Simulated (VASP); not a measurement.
# SO₂F₂: training a force field on the fly

SO₂F₂, molecule in box, 5 atoms in the cell. PBE, machine-learned force field trained on the fly; PAW potentials O, S, F (PBE set).

## Input

INCAR.step1:
```
SYSTEM = SO2F2
PREC = Normal
ENCUT = 400
EDIFF = 1E-5
LREAL = .FALSE.
ALGO = Fast
NELMIN = 4
NELM = 100
ISYM = 0
ISMEAR = 0
SIGMA = 0.05
LWAVE = .FALSE.
LCHARG = .FALSE.
IBRION = 0
ISIF = 2
TEBEG = 300
POTIM = 0.7
RANDOM_SEED = 633316 0 0
MDALGO = 1
ANDERSEN_PROB = 0.1
NSW = 160
ML_LMLFF = .TRUE.
ML_MODE = train
ML_CTIFOR = 1E-6
ML_WTSIF = 1E-10
ML_NMDINT = 1
ML_ICRITERIA = 0
```

INCAR.step2:
```
SYSTEM = SO2F2
PREC = Normal
ENCUT = 400
EDIFF = 1E-5
LREAL = .FALSE.
ALGO = Fast
NELMIN = 4
NELM = 100
ISYM = 0
ISMEAR = 0
SIGMA = 0.05
LWAVE = .FALSE.
LCHARG = .FALSE.
IBRION = 0
ISIF = 2
TEBEG = 180
POTIM = 0.7
RANDOM_SEED = 749012 0 0
MDALGO = 3
LANGEVIN_GAMMA = 10 10 10
NSW = 2500
TEEND = 375
ML_LMLFF = .TRUE.
ML_MODE = train
ML_CTIFOR = 0.02
ML_WTSIF = 1E-10
ML_NMDINT = 2
```

INCAR.step3:
```
SYSTEM = SO2F2
PREC = Normal
ENCUT = 400
EDIFF = 1E-5
LREAL = .FALSE.
ALGO = Fast
NELMIN = 4
NELM = 100
ISYM = 0
ISMEAR = 0
SIGMA = 0.05
LWAVE = .FALSE.
LCHARG = .FALSE.
ML_LMLFF = .TRUE.
ML_MODE = refit
```

INCAR.step4:
```
SYSTEM = SO2F2
PREC = Normal
ENCUT = 400
ISYM = 0
ISMEAR = 0
SIGMA = 0.05
LWAVE = .FALSE.
LCHARG = .FALSE.
ML_LMLFF = .TRUE.
ML_MODE = run
NWRITE = 2
IBRION = -1
NSW = 0
```

INCAR.step5:
```
SYSTEM = SO2F2
PREC = Normal
ENCUT = 400
EDIFF = 1E-5
LREAL = .FALSE.
ALGO = Fast
NELMIN = 4
NELM = 100
ISYM = 0
ISMEAR = 0
SIGMA = 0.05
LWAVE = .FALSE.
LCHARG = .FALSE.
```

INCAR.step6:
```
SYSTEM = SO2F2
PREC = Normal
ENCUT = 400
ISYM = 0
ISMEAR = 0
SIGMA = 0.05
LWAVE = .FALSE.
LCHARG = .FALSE.
ML_LMLFF = .TRUE.
ML_MODE = run
NWRITE = 0
IBRION = 2
NSW = 300
EDIFFG = -2E-4
ISIF = 2
```

INCAR.step9, as INCAR.step6 but for:
```
- IBRION = 2
- NSW = 300
- EDIFFG = -2E-4
- ISIF = 2
+ IBRION = 5
+ NFREE = 2
+ POTIM = 0.01
+ NSW = 1
```

KPOINTS:
```
k-points
0
Gamma
  1 1 1
```

POSCAR.step1:
```
SO2F2
1.0
    8.5000000000      0.0000000000      0.0000000000
    0.0000000000      8.5000000000      0.0000000000
    0.0000000000      0.0000000000      8.5000000000
O S F
2 1 2
Direct
    0.4549941200      0.4518941200      0.6328882300
    0.6335588200      0.3682353000      0.4163705800
    0.5090058800      0.4582705900      0.4769117700
    0.3664411800      0.4381882400      0.3671117700
    0.5393235300      0.6317647000      0.4348764700
```

Commands (each step's output is kept before the next begins):
```
cat potpaw_PBE.64/O/POTCAR potpaw_PBE.64/S/POTCAR potpaw_PBE.64/F/POTCAR > POTCAR
cp INCAR.step1 INCAR
cp POSCAR.step1 POSCAR
mpirun -np 4 vasp_gam > vasp.out
cp ML_ABN ../ML_AB
cp CONTCAR POSCAR
cp ../ML_AB ML_AB
cp INCAR.step2 INCAR
mpirun -np 4 vasp_gam > vasp.out
cp ML_ABN ../ML_AB
cp CONTCAR POSCAR
cp ../ML_AB ML_AB
cp INCAR.step3 INCAR
mpirun -np 4 vasp_gam > vasp.out
cp ML_FFN ../ML_FF
cp ../ML_FF ML_FF
rm ML_AB
cp INCAR.step4 INCAR
mpirun -np 4 vasp_gam > vasp.out
cp INCAR.step5 INCAR
mpirun -np 4 vasp_gam > vasp.out
cp INCAR.step6 INCAR
mpirun -np 4 vasp_gam > vasp.out
cp CONTCAR ../POSCAR.min
cp CONTCAR POSCAR
cp INCAR.step5 INCAR
mpirun -np 4 vasp_gam > vasp.out
cp INCAR.step4 INCAR
mpirun -np 4 vasp_gam > vasp.out
cp INCAR.step9 INCAR
mpirun -np 4 vasp_gam > vasp.out
# HESSEMAT: energy, positions and Cartesian Hessian from this step
cp HESSEMAT ../HESSEMAT
```

## Result

- Force error of the fit (eV/Å): 0.036
- Energy error of the fit (eV/atom): 0.0008
- DFT steps: 173

The training runs are MD at 180 to 375 K, 1.9 ps in all.

Between the relaxed minimum and a frame of the training run, the force field gives 0.264 eV and DFT 0.189 eV.

So the force field is off by 0.07 eV there.

ML_LOGFILE.step1:
```
# STATUS This line describes the overall status of each step.
# STATUS
# STATUS nstep ..... MD time step or input structure counter
# STATUS state ..... One-word description of step action
# STATUS             - "accurate"  (1) : Errors are low, force field is used
# STATUS             - "threshold" (2) : Errors exceeded threshold, structure is sampled from ab initio
# STATUS             - "learning"  (3) : Stored configurations are used for training force field
# STATUS             - "critical"  (4) : Errors are high, ab initio sampling and learning is enforced
# STATUS             - "predict"   (5) : Force field is used in prediction mode only, no error checking
# STATUS             - "predfast"  (6) : Prediction mode only, no error checking, no error estimates
# STATUS             - "interval"  (7) : Errors exceeded threshold, but too close to last sampling (ML_NMDINT)
# STATUS is ........ Integer representation of above one-word description (integer in parenthesis)
# STATUS doabin .... Perform ab initio calculation (T/F)
# STATUS iff ....... Force field available (T/F, False after startup hints to possible convergence problems)
[... 34 lines left out ...]
BEEF                  157   9.59034891E-06   7.06562775E-03   3.35241424E-03   1.00000000E-06   1.33348092E-01   8.34432905E-02
BEEF                  158   9.20139919E-06   6.98586445E-03   3.23705918E-03   1.00000000E-06   1.29204682E-01   7.98981468E-02
BEEF                  159   8.73503742E-06   6.68096439E-03   3.06629169E-03   1.00000000E-06   1.23978500E-01   7.71482381E-02
BEEF                  160   8.91692806E-06   6.78581753E-03   3.10056872E-03   1.00000000E-06   1.27452035E-01   7.85656826E-02
ERR                   157   1.21614969E-04   1.54259545E-02   7.06889001E+00
ERR                   158   1.33586482E-04   1.49401226E-02   7.21535217E+00
ERR                   159   1.15212507E-04   1.43739723E-02   6.95781116E+00
ERR                   160   1.35331648E-04   1.47707938E-02   7.18945181E+00
```

ML_LOGFILE.step2:
```
# STATUS This line describes the overall status of each step.
# STATUS
# STATUS nstep ..... MD time step or input structure counter
# STATUS state ..... One-word description of step action
# STATUS             - "accurate"  (1) : Errors are low, force field is used
# STATUS             - "threshold" (2) : Errors exceeded threshold, structure is sampled from ab initio
# STATUS             - "learning"  (3) : Stored configurations are used for training force field
# STATUS             - "critical"  (4) : Errors are high, ab initio sampling and learning is enforced
# STATUS             - "predict"   (5) : Force field is used in prediction mode only, no error checking
# STATUS             - "predfast"  (6) : Prediction mode only, no error checking, no error estimates
# STATUS             - "interval"  (7) : Errors exceeded threshold, but too close to last sampling (ML_NMDINT)
# STATUS is ........ Integer representation of above one-word description (integer in parenthesis)
# STATUS doabin .... Perform ab initio calculation (T/F)
# STATUS iff ....... Force field available (T/F, False after startup hints to possible convergence problems)
[... 34 lines left out ...]
BEEF                 2497   1.46536923E-04   9.10978932E-03   4.83870557E-03   2.00000000E-02   9.11189767E-02   5.36841555E-02
BEEF                 2498   1.46644374E-04   9.07571959E-03   4.84313143E-03   2.00000000E-02   9.10014881E-02   5.37136422E-02
BEEF                 2499   1.46604149E-04   9.04770385E-03   4.84787237E-03   2.00000000E-02   9.08894855E-02   5.37525106E-02
BEEF                 2500   6.46922033E-05   9.48717265E-03   4.79355084E-03   2.00000000E-02   9.60902689E-02   5.45675511E-02
ERR                     0   1.35662462E-04   1.47489827E-02   7.17221323E+00
ERR                   564   1.46347195E-04   1.55650289E-02   7.29295780E+00
ERR                   858   1.45927031E-04   1.50242570E-02   7.14716745E+00
ERR                  2500   1.39106537E-04   1.48498326E-02   6.91955305E+00
```

ML_LOGFILE.step3:
```
# STATUS This line describes the overall status of each step.
# STATUS
# STATUS nstep ..... MD time step or input structure counter
# STATUS state ..... One-word description of step action
# STATUS             - "accurate"  (1) : Errors are low, force field is used
# STATUS             - "threshold" (2) : Errors exceeded threshold, structure is sampled from ab initio
# STATUS             - "learning"  (3) : Stored configurations are used for training force field
# STATUS             - "critical"  (4) : Errors are high, ab initio sampling and learning is enforced
# STATUS             - "predict"   (5) : Force field is used in prediction mode only, no error checking
# STATUS             - "predfast"  (6) : Prediction mode only, no error checking, no error estimates
# STATUS             - "interval"  (7) : Errors exceeded threshold, but too close to last sampling (ML_NMDINT)
# STATUS is ........ Integer representation of above one-word description (integer in parenthesis)
# STATUS doabin .... Perform ab initio calculation (T/F)
# STATUS iff ....... Force field available (T/F, False after startup hints to possible convergence problems)
[... 20 lines left out ...]
# BEEF bee_ave_stress ... Bayesian error estimate of stresses (average) (kB)
# BEEF              nstep       bee_energy    bee_max_force    bee_ave_force        threshold   bee_max_stress   bee_ave_stress
# BEEF                  2                3                4                5                6                7                8
# SPRSC This line shows the results of sparsification regarding the number
# SPRSC of reference structures and local reference configurations.
# SPRSC
STATUS                  0  learning  3      T      F         0         0
STATUS                  1  accurate  1      F      T         1         1
SPRSC                   0       171       171 O         45        45 S         29        29 F         46        46
ERR                     0   7.66953678E-04   3.60786635E-02   1.84879832E-01
```

Limits: the refit leaves out ML_WTSIF, which the training sets, so it also fits the stress of the vacuum and its force errors grow; set it there too.

VASP 6.6.1 took 178 s on 4 cores (Intel Xeon 6975P-C (Granite Rapids)), a shared host.
